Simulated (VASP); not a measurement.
These are PBE GGA, VASP's PBE PAW potentials (set 64) (plane waves; VASP 6.6.1) values and carry that method's errors.

VASP input:

**INCAR**
```
SYSTEM = Mg32HO32
PREC = Normal
ENCUT = 400
EDIFF = 1E-5
NELM = 100
ALGO = Fast
LREAL = Auto
LASPH = .TRUE.
ISMEAR = 0
SIGMA = 0.05
GGA = PE
LWAVE = .FALSE.
LCHARG = .FALSE.
NELMIN = 4
ISYM = 0
ISPIN = 2
NUPDOWN = 1
MAGMOM = 65*0.0154
IBRION = 2
ISIF = 2
NSW = 60
EDIFFG = -0.03
```

### POSCAR
```
Mg32HO32
1.0
  8.4869590160   0.0000000000   0.0000000000
  0.0000000000   8.4869590160   0.0000000000
  0.0000000000   0.0000000000   8.4869590160
Mg O H
32 32 1
Cart
  4.2465517872   0.0125861602  -0.0126455689
  6.3425760553   2.1040359575  -0.0271243210
  6.3742408994  -0.0133924213   2.1323993745
 -0.0145636217  -0.0051346102  -0.0130953778
  2.1244386070   2.1386882112  -0.0117120034
  4.2722672730   4.2539014937   0.0243660593
  6.3744955082   6.3687158891  -0.0083681416
  2.1077871934  -0.0125946472   2.1191766924
  4.2300531388   2.1189984662   2.1039256270
  6.3642262878   4.2351453142   2.1343004533
  4.2358327579   0.0101673769   4.2337958878
  6.3387060020   2.1061746712   4.2720041773
  6.3787644486  -0.0015106787   6.3710667768
 -0.0210561453   4.2192916748  -0.0224225457
  2.1327218790   6.3676974540   0.0125267515
  0.0136894649   2.1205430928   2.1424309601
  2.1298193390   4.2353744621   2.1249393375
  4.2607080348   6.3937693921   2.1429656385
  0.0258767380   0.0173982660   4.2425798903
  2.0959563725   2.1454692914   4.2519579801
  4.2259030159   4.2574320686   4.2526199629
  6.3928273397   6.3613237478   4.2174839525
  2.1242009721   0.0204111364   6.3452664214
  4.2338468095   2.0954132071   6.3872429206
  6.3770076481   4.2641282793   6.3789596486
 -0.0112621946   6.3603562345   2.1445526998
  0.0285246693   4.2354763056   4.2256314332
  2.1337657749   6.3641583921   4.2306047912
 -0.0171776050   2.1418029251   6.3862838943
  2.1241245895   4.2190200921   6.3855964506
  4.2716222641   6.3804024317   6.3557308418
 -0.0274892603   6.3383495498   6.3799017011
  6.3658727578   2.1455032392   2.1457069263
 -0.0035814967   4.2150481953   2.1191257706
  0.0054910625   2.0929519890   4.2470355438
  2.1334178096   2.1181412834   2.1009891392
  4.2266668422   4.2367069147   2.1481341965
  6.3861311290   6.3578440946   2.0970766511
 -0.0166259527  -0.0056523147   2.1198641361
  4.2652825057   2.1269592338   4.2303841302
  6.3471590132   4.2443282039   4.2185193615
  0.0149200740   6.3767785002   4.2549199288
  6.3696239937   2.1112074379   6.3619008610
 -0.0162949613   4.2550557201   6.3743172821
 -0.0261907555   2.0958884768  -0.0182045271
  2.1249647984   6.3463357782   2.1490847359
  4.2291959560   0.0258088424   2.1422527339
  2.1365410105   4.2531716152   4.2685160371
  4.2251137287   6.3465988739   4.2571265381
  6.3678587063  -0.0248073812   4.2428090382
  2.1190324141   2.1046809664   6.3456992563
  4.2219056582   4.2382854891   6.3379506627
  6.3639462181   6.3515976928   6.3744276125
 -0.0267508948  -0.0252232422   6.3930225397
  4.2289837820   2.1333499139   0.0239247375
  6.3525736931   4.2580601036  -0.0206827191
 -0.0085209069   6.3789257008  -0.0218029977
  2.1008024261   0.0229911720   4.2615567307
  2.1060473668   6.3850447983   6.3933535311
  4.2636614965   0.0225074153   6.3405561591
  2.1105284811   4.2301295215  -0.0041840708
  4.2455842738   6.3818452147  -0.0162779874
  6.3923435830   0.0121278644   0.0205978495
  2.1099259070   0.0010184351  -0.0207845626
  3.2115162134   3.1827793702   3.2025030629
```

**KPOINTS**
```
Automatic mesh
0
Gamma
1 1 1
0 0 0
```

POTCAR, in this order: Mg O H (PBE.64 set). Program: vasp_gam.

Output

### OSZICAR
```
       N       E                     dE             d eps       ncg     rms          rms(c)
DAV:   1     0.228631423328E+04    0.22863E+04   -0.12235E+05   664   0.124E+03
DAV:   2    -0.165850564680E+03   -0.24522E+04   -0.23401E+04   944   0.325E+02
DAV:   3    -0.423942335677E+03   -0.25809E+03   -0.25632E+03   752   0.113E+02
DAV:   4    -0.428729177520E+03   -0.47868E+01   -0.47785E+01   752   0.170E+01
DAV:   5    -0.428778139470E+03   -0.48962E-01   -0.48951E-01   736   0.172E+00    0.400E+01
RMM:   6    -0.379191406487E+03    0.49587E+02   -0.22453E+02   648   0.310E+01    0.120E+01
RMM:   7    -0.380389322641E+03   -0.11979E+01   -0.15776E+01   648   0.734E+00    0.829E+00
RMM:   8    -0.380151484798E+03    0.23784E+00   -0.16451E+00   648   0.408E+00    0.198E+00
RMM:   9    -0.380207198089E+03   -0.55713E-01   -0.18631E-01   648   0.122E+00    0.754E-01
RMM:  10    -0.380207360959E+03   -0.16287E-03   -0.58799E-02   649   0.477E-01    0.387E-01
RMM:  11    -0.380211012187E+03   -0.36512E-02   -0.21802E-02   648   0.298E-01    0.177E-01
RMM:  12    -0.380212475906E+03   -0.14637E-02   -0.27013E-03   648   0.130E-01    0.592E-02
RMM:  13    -0.380212440852E+03    0.35054E-04   -0.35924E-04   648   0.441E-02    0.244E-02
RMM:  14    -0.380212435210E+03    0.56421E-05   -0.10783E-04   609   0.222E-02    0.758E-03
RMM:  15    -0.380212439805E+03   -0.45953E-05   -0.18028E-05   397   0.996E-03
   1 F= -.38021244E+03 E0= -.38021244E+03  d E =-.380212E+03  mag=     1.0000
       N       E                     dE             d eps       ncg     rms          rms(c)
DAV:   1    -0.380488565719E+03   -0.27613E+00   -0.16506E+02   692   0.365E+01    0.188E+00
RMM:   2    -0.380801314842E+03   -0.31275E+00   -0.38581E+00   648   0.506E+00    0.907E-01
RMM:   3    -0.380789114118E+03    0.12201E-01   -0.21412E-01   648   0.130E+00    0.687E-01
RMM:   4    -0.380770911753E+03    0.18202E-01   -0.77716E-02   648   0.642E-01    0.296E-01
RMM:   5    -0.380771870076E+03   -0.95832E-03   -0.84380E-03   649   0.226E-01    0.113E-01
RMM:   6    -0.380771781449E+03    0.88627E-04   -0.32009E-03   648   0.121E-01    0.720E-02
RMM:   7    -0.380771763628E+03    0.17821E-04   -0.33490E-04   649   0.415E-02    0.437E-02
RMM:   8    -0.380771758513E+03    0.51150E-05   -0.35960E-04   647   0.427E-02    0.247E-02
RMM:   9    -0.380771755606E+03    0.29064E-05   -0.29191E-05   447   0.124E-02
   2 F= -.38077176E+03 E0= -.38077176E+03  d E =-.559316E+00  mag=     1.0000
       N       E                     dE             d eps       ncg     rms          rms(c)
DAV:   1    -0.380780303812E+03   -0.85453E-02   -0.14369E+01   752   0.107E+01    0.542E-01
RMM:   2    -0.380805765538E+03   -0.25462E-01   -0.31960E-01   648   0.146E+00    0.271E-01
RMM:   3    -0.380804531227E+03    0.12343E-02   -0.17584E-02   648   0.371E-01    0.198E-01
RMM:   4    -0.380802946255E+03    0.15850E-02   -0.64837E-03   648   0.182E-01    0.875E-02
RMM:   5    -0.380803041945E+03   -0.95690E-04   -0.78242E-04   648   0.667E-02    0.298E-02
RMM:   6    -0.380803040836E+03    0.11094E-05   -0.25052E-04   626   0.314E-02    0.184E-02
RMM:   7    -0.380803041007E+03   -0.17099E-06   -0.33830E-05   466   0.121E-02
   3 F= -.38080304E+03 E0= -.38080304E+03  d E =-.590601E+00  mag=     1.0000
       N       E                     dE             d eps       ncg     rms          rms(c)
DAV:   1    -0.380840826615E+03   -0.37786E-01   -0.17578E+01   736   0.121E+01    0.627E-01
RMM:   2    -0.380874137415E+03   -0.33311E-01   -0.40412E-01   648   0.169E+00    0.320E-01
RMM:   3    -0.380872679917E+03    0.14575E-02   -0.21226E-02   648   0.419E-01    0.239E-01
RMM:   4    -0.380870378436E+03    0.23015E-02   -0.93532E-03   648   0.228E-01    0.992E-02
RMM:   5    -0.380870470552E+03   -0.92116E-04   -0.90376E-04   648   0.743E-02    0.476E-02
RMM:   6    -0.380870455753E+03    0.14799E-04   -0.78255E-04   649   0.542E-02    0.357E-02
RMM:   7    -0.380870436650E+03    0.19103E-04   -0.73394E-05   576   0.200E-02    0.180E-02
RMM:   8    -0.380870440784E+03   -0.41340E-05   -0.12763E-04   610   0.248E-02    0.177E-02
RMM:   9    -0.380870434789E+03    0.59947E-05   -0.12022E-05   391   0.816E-03
   4 F= -.38087043E+03 E0= -.38087043E+03  d E =-.673938E-01  mag=     1.0000
       N       E                     dE             d eps       ncg     rms          rms(c)
DAV:   1    -0.380871601688E+03   -0.11609E-02   -0.13736E+00   776   0.337E+00    0.176E-01
RMM:   2    -0.380874190556E+03   -0.25889E-02   -0.31544E-02   648   0.473E-01    0.918E-02
RMM:   3    -0.380874067080E+03    0.12348E-03   -0.16011E-03   648   0.116E-01    0.689E-02
RMM:   4    -0.380873878162E+03    0.18892E-03   -0.76109E-04   648   0.650E-02    0.289E-02
RMM:   5    -0.380873884608E+03   -0.64468E-05   -0.68443E-05   592   0.206E-02
   5 F= -.38087388E+03 E0= -.38087388E+03  d E =-.708436E-01  mag=     1.0000
       N       E                     dE             d eps       ncg     rms          rms(c)
DAV:   1    -0.380879559885E+03   -0.56817E-02   -0.14907E+00   736   0.353E+00    0.197E-01
RMM:   2    -0.380882477369E+03   -0.29175E-02   -0.34621E-02   648   0.503E-01    0.945E-02
RMM:   3    -0.380882386413E+03    0.90956E-04   -0.18368E-03   648   0.124E-01    0.688E-02
RMM:   4    -0.380882230411E+03    0.15600E-03   -0.76706E-04   648   0.679E-02    0.238E-02
RMM:   5    -0.380882233566E+03   -0.31552E-05   -0.57231E-05   559   0.200E-02
   6 F= -.38088223E+03 E0= -.38088223E+03  d E =-.834896E-02  mag=     1.0000
       N       E                     dE             d eps       ncg     rms          rms(c)
DAV:   1    -0.380882344480E+03   -0.11407E-03   -0.49141E-01   720   0.203E+00    0.114E-01
RMM:   2    -0.380883365275E+03   -0.10208E-02   -0.11839E-02   648   0.294E-01    0.580E-02
RMM:   3    -0.380883334026E+03    0.31249E-04   -0.62619E-04   648   0.724E-02    0.424E-02
RMM:   4    -0.380883280765E+03    0.53260E-04   -0.28798E-04   648   0.417E-02    0.147E-02
RMM:   5    -0.380883279622E+03    0.11436E-05   -0.19495E-05   407   0.116E-02
   7 F= -.38088328E+03 E0= -.38088328E+03  d E =-.939501E-02  mag=     1.0000
       N       E                     dE             d eps       ncg     rms          rms(c)
DAV:   1    -0.380884189749E+03   -0.90898E-03   -0.64350E-01   720   0.233E+00    0.125E-01
RMM:   2    -0.380885393144E+03   -0.12034E-02   -0.14194E-02   648   0.326E-01    0.587E-02
RMM:   3    -0.380885348059E+03    0.45084E-04   -0.73434E-04   648   0.801E-02    0.432E-02
RMM:   4    -0.380885271485E+03    0.76574E-04   -0.35021E-04   648   0.452E-02    0.161E-02
RMM:   5    -0.380885273871E+03   -0.23855E-05   -0.27513E-05   444   0.137E-02
   8 F= -.38088527E+03 E0= -.38088527E+03  d E =-.199425E-02  mag=     1.0000
```

File OUTCAR:
```
------------------------ aborting loop because EDIFF is reached ----------------------------------------
  FORCE on cell =-STRESS in cart. coord.  units (eV):
  Direction    XX          YY          ZZ          XY          YZ          ZX
  --------------------------------------------------------------------------------------
  Total      -12.1387358    -12.1145757    -12.0730489      0.0070824      0.0022626     -0.0071140
  in kB      -31.8146921    -31.7513705    -31.6425318      0.0185624      0.0059301     -0.0186451
  external PRESSURE =     -31.7361981 kB  Pullay stress =       0.0000000 kB
  volume of cell :      611.30
      direct lattice vectors                 reciprocal lattice vectors
     8.486959016  0.000000000  0.000000000     0.117827834  0.000000000  0.000000000
     0.000000000  8.486959016  0.000000000     0.000000000  0.117827834  0.000000000
     0.000000000  0.000000000  8.486959016     0.000000000  0.000000000  0.117827834
  FREE ENERGIE OF THE ION-ELECTRON SYSTEM (eV)
  ---------------------------------------------------
  free  energy   TOTEN  =      -380.8852738707 eV

  energy  without entropy=     -380.8852738707  energy(sigma->0) =     -380.88527387

 reached required accuracy - stopping structural energy minimisation
```
(Selected blocks of OUTCAR.)

### CONTCAR
```
Mg32HO32
   1.00000000000000
     8.4869590160000001    0.0000000000000000    0.0000000000000000
     0.0000000000000000    8.4869590160000001    0.0000000000000000
     0.0000000000000000    0.0000000000000000    8.4869590160000001
  Mg              O               H
    32    32     1
Direct
     0.4997832391540168    0.9993956393270119    0.9993500083020903
     0.7502783893873446    0.2498265363374899    0.9992886135540403
     0.7507321676345609    0.9991252305364460    0.2501045584597125
     0.9995511757047010    0.9996298190164881    0.9998906832355947
     0.2485916481198374    0.2490155973524971    0.9985490796781564
     0.5008199364655399    0.5013888641164472    0.9984058440399941
     0.7500318068022780    0.7500979235653918    0.0001441736140544
     0.2488022011334153    0.9985579917727504    0.2491503279542409
     0.5028449616923042    0.2468630181614689    0.2469416565162252
     0.7513375086670634    0.5008231035856865    0.2492268555376160
     0.5009058799907674    0.9984788772830285    0.5011617497511409
     0.7514089136841567    0.2489382726671149    0.5009803276719302
     0.7498916579201025    0.9996581755767302    0.7500727373534170
     0.9988641528557528    0.4997339544654741    0.9995275606755724
     0.2498422337744359    0.7507477320288011    0.9994495089066981
     0.9981732456507127    0.2487876402690993    0.2490439636955478
     0.2472157241184599    0.5026582051008880    0.2471870014653856
     0.5008621375116971    0.7517624970326516    0.2491992321227300
     0.9992230417176026    0.9989138596842141    0.5001093021365045
     0.2465230218065866    0.2469975091141618    0.5034708124674117
     0.5032015767026191    0.5037077561037415    0.5035510843423693
     0.7508761678948833    0.7506948134575778    0.5000394673280008
     0.2497069900749228    0.9993132650416915    0.7509594360440293
     0.5007403660234371    0.2492051835728444    0.7516938456505353
     0.7504141404907756    0.4999832582693473    0.7508986062466033
     0.9995206320500960    0.7502616483889007    0.2500500565709352
     0.9982401915582144    0.5007809425747520    0.5012774475823257
     0.2489272728524568    0.7515385383913654    0.5012007057664901
     0.9988217581527706    0.2497139153594029    0.7508611580738251
     0.2488238320635258    0.5011012311837446    0.7519413328285339
     0.4998970886844815    0.7510408795323067    0.7509251134834877
     0.9998253525311925    0.7498211287967811    0.7504100635696471
     0.7498292000630535    0.2497042529091191    0.2499895603551719
     0.9997907216237397    0.4997618534504240    0.2501142171986908
     0.9996054757510657    0.2497520128682050    0.5003117380798385
     0.2427089433550739    0.2430218194638346    0.2429793782383652
     0.5071503561790567    0.5076822202387545    0.2429752077175300
     0.7511416732523859    0.7509560695539098    0.2501782885561020
     0.9989310156372034    0.9987273633010046    0.2500154047273835
     0.5072781915781343    0.2427883707149920    0.5077888537109835
     0.7500572736350929    0.5001066952678380    0.5002983269889714
     0.9990874563963619    0.7506910338132676    0.5001623655705787
     0.7507010617007827    0.2498163706442903    0.7510900896593929
     0.9986714230689168    0.4998713326594692    0.7513162633828580
     0.9985038311506256    0.2497417764801397    0.9990504966194673
     0.2499066949121020    0.7501023868363585    0.2500384928116943
     0.4999179810022173    0.9999447723509065    0.2499480372633130
     0.2429177570786537    0.5071942399157687    0.5076750568659382
     0.5001326587243557    0.7504893804198511    0.5003115298856606
     0.7510136305680390    0.9989445409011716    0.5000571957335834
     0.2495149107818227    0.2499071255244304    0.7504655086624828
     0.5000252806918595    0.5005203844774544    0.7505005219628614
     0.7499205937681145    0.7498840086730537    0.7500556840632447
     0.9997958850020811    0.9998354175118210    0.7500203702768734
     0.4997710012249794    0.2499573699712333    0.9999961505941244
     0.7507402960217116    0.4999521233217989    0.9991910164946778
     0.9998570300036322    0.7496097039604506    0.0002388542017629
     0.2496997121344822    0.9999731182571269    0.5002965994978446
     0.2499011813070956    0.7510433485594469    0.7512207927254950
     0.4998115275978255    0.9990697366712485    0.7511855587061881
     0.2497599605710292    0.5001549264569597    0.0000748654364040
     0.5000384368380849    0.7512207834623257    0.9991822186550851
     0.7497293102096052    0.9998787579565001    0.0000994439626581
     0.2497162821176441    0.9989905772623004    0.9991130619237523
     0.3760328331824588    0.3747821184782681    0.3761015348461816
```

File OUTCAR:
```
 val. band max:        5.1625432757   @ k =   0.0000   0.0000   0.0000

 cond. band min:       6.4078058942   @ k =   0.0000   0.0000   0.0000


 Fermi energy:         5.4882582986

 spin component 1

 k-point     1 :       0.0000    0.0000    0.0000
  band No.  band energies     occupation
      1     -14.1307      1.00000
      2     -13.4177      1.00000
      3     -13.4158      1.00000
      4     -13.4155      1.00000
      5     -13.4014      1.00000
      6     -13.3985      1.00000
      7     -13.3974      1.00000
      8     -13.0050      1.00000
      9     -13.0037      1.00000
     10     -13.0029      1.00000
     11     -12.9788      1.00000
     12     -12.9585      1.00000
     13     -12.9583      1.00000
     14     -12.9538      1.00000
     15     -12.9518      1.00000
     16     -12.9509      1.00000
     17     -12.9466      1.00000
     18     -12.9455      1.00000
     19     -12.9440      1.00000
     20     -12.8800      1.00000
     21     -12.8773      1.00000
     22     -12.8759      1.00000
     23     -12.8743      1.00000
     24     -12.6487      1.00000
     25     -12.6471      1.00000
     26     -12.6463      1.00000
     27     -12.5861      1.00000
     28     -12.5846      1.00000
     29     -12.5838      1.00000
     30     -12.5802      1.00000
     31     -12.5801      1.00000
     32     -12.5785      1.00000
     33      -2.5389      1.00000
     34      -1.4877      1.00000
     35      -1.4874      1.00000
     36      -1.4871      1.00000
     37      -1.2892      1.00000
     38      -0.9558      1.00000
     39      -0.9557      1.00000
     40      -0.7764      1.00000
     41      -0.4186      1.00000
     42      -0.4184      1.00000
     43      -0.4181      1.00000
     44      -0.4110      1.00000
     45      -0.4092      1.00000
     46      -0.4089      1.00000
     47      -0.3966      1.00000
     48      -0.3958      1.00000
     49      -0.3622      1.00000
...
```

At this cut-off the stress carries a Pulay error, which pulls relaxed volumes low. The supercell is sampled at Γ alone, which is coarse: total energies, pressure and levels can be off, energies of defects by several tenths of an eV.

The cell is a supercell with a defect, built from MgO (rock salt): one neutral H atom in an interstitial site, relaxed at fixed cell as an end point of a hop between such sites.
